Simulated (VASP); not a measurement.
A convergence study with VASP on Sn (diamond): one setting is varied, all else stays as given below, so the limit is that of these other settings.

```yaml
crystal:
  lattice:
    - [0.00000, 3.24450, 3.24450]
    - [3.24450, 0.00000, 3.24450]
    - [3.24450, 3.24450, 0.00000]
  atoms:
    - { symbol: Sn, position: [0.00000, 0.00000, 0.00000] }
    - { symbol: Sn, position: [0.25000, 0.25000, 0.25000] }
```

Calculation: LDA (Ceperley-Alder, Perdew-Zunger), VASP's LDA PAW potentials (set 64) (plane waves; VASP 6.6.1). The tightest run used: 550 eV cut-off, 12×12×12 Monkhorst-Pack mesh, Gaussian smearing of 0.050 eV, potentials Sn_d.

Question: The settings run are 1×1×1 mesh; 2×2×2 mesh; 3×3×3 mesh; 4×4×4 mesh; 5×5×5 mesh; 6×6×6 mesh; 7×7×7 mesh; 8×8×8 mesh; 9×9×9 mesh; 10×10×10 mesh; 11×11×11 mesh; 12×12×12 mesh. From which on does the stress (every component) stay within 0.5 GPa of the tightest run?

Answer: From 4×4×4 mesh on: it is off by 0.07 there and by no more than 0.5 in any finer run, while 3×3×3 mesh is off by 2.14.
```json
[
 {"setting": "1×1×1 mesh", "E (eV/atom)": "3.3300", "pressure (GPa)": "58.21", "irreducible k-points": "1", "difference judged (GPa)": "58.55"},
 {"setting": "2×2×2 mesh", "E (eV/atom)": "-4.3671", "pressure (GPa)": "-0.31", "irreducible k-points": "2", "difference judged (GPa)": "0.02"},
 {"setting": "3×3×3 mesh", "E (eV/atom)": "-4.1695", "pressure (GPa)": "1.80", "irreducible k-points": "4", "difference judged (GPa)": "2.14"},
 {"setting": "4×4×4 mesh", "E (eV/atom)": "-4.4658", "pressure (GPa)": "-0.40", "irreducible k-points": "10", "difference judged (GPa)": "0.07"},
 {"setting": "5×5×5 mesh", "E (eV/atom)": "-4.4302", "pressure (GPa)": "-0.10", "irreducible k-points": "10", "difference judged (GPa)": "0.23"},
 {"setting": "6×6×6 mesh", "E (eV/atom)": "-4.4705", "pressure (GPa)": "-0.30", "irreducible k-points": "28", "difference judged (GPa)": "0.03"},
 {"setting": "7×7×7 mesh", "E (eV/atom)": "-4.4620", "pressure (GPa)": "-0.32", "irreducible k-points": "20", "difference judged (GPa)": "0.02"},
 {"setting": "8×8×8 mesh", "E (eV/atom)": "-4.4713", "pressure (GPa)": "-0.32", "irreducible k-points": "60", "difference judged (GPa)": "0.01"},
 {"setting": "9×9×9 mesh", "E (eV/atom)": "-4.4684", "pressure (GPa)": "-0.33", "irreducible k-points": "35", "difference judged (GPa)": "0.00"},
 {"setting": "10×10×10 mesh", "E (eV/atom)": "-4.4713", "pressure (GPa)": "-0.33", "irreducible k-points": "110", "difference judged (GPa)": "0.00"},
 {"setting": "11×11×11 mesh", "E (eV/atom)": "-4.4703", "pressure (GPa)": "-0.31", "irreducible k-points": "56", "difference judged (GPa)": "0.02"},
 {"setting": "12×12×12 mesh", "E (eV/atom)": "-4.4713", "pressure (GPa)": "-0.34", "irreducible k-points": "182", "difference judged (GPa)": "0.00"}
]
```

The compound is Sn in the diamond structure, grey tin, stable below 13 °C. The cell was not relaxed at this level.
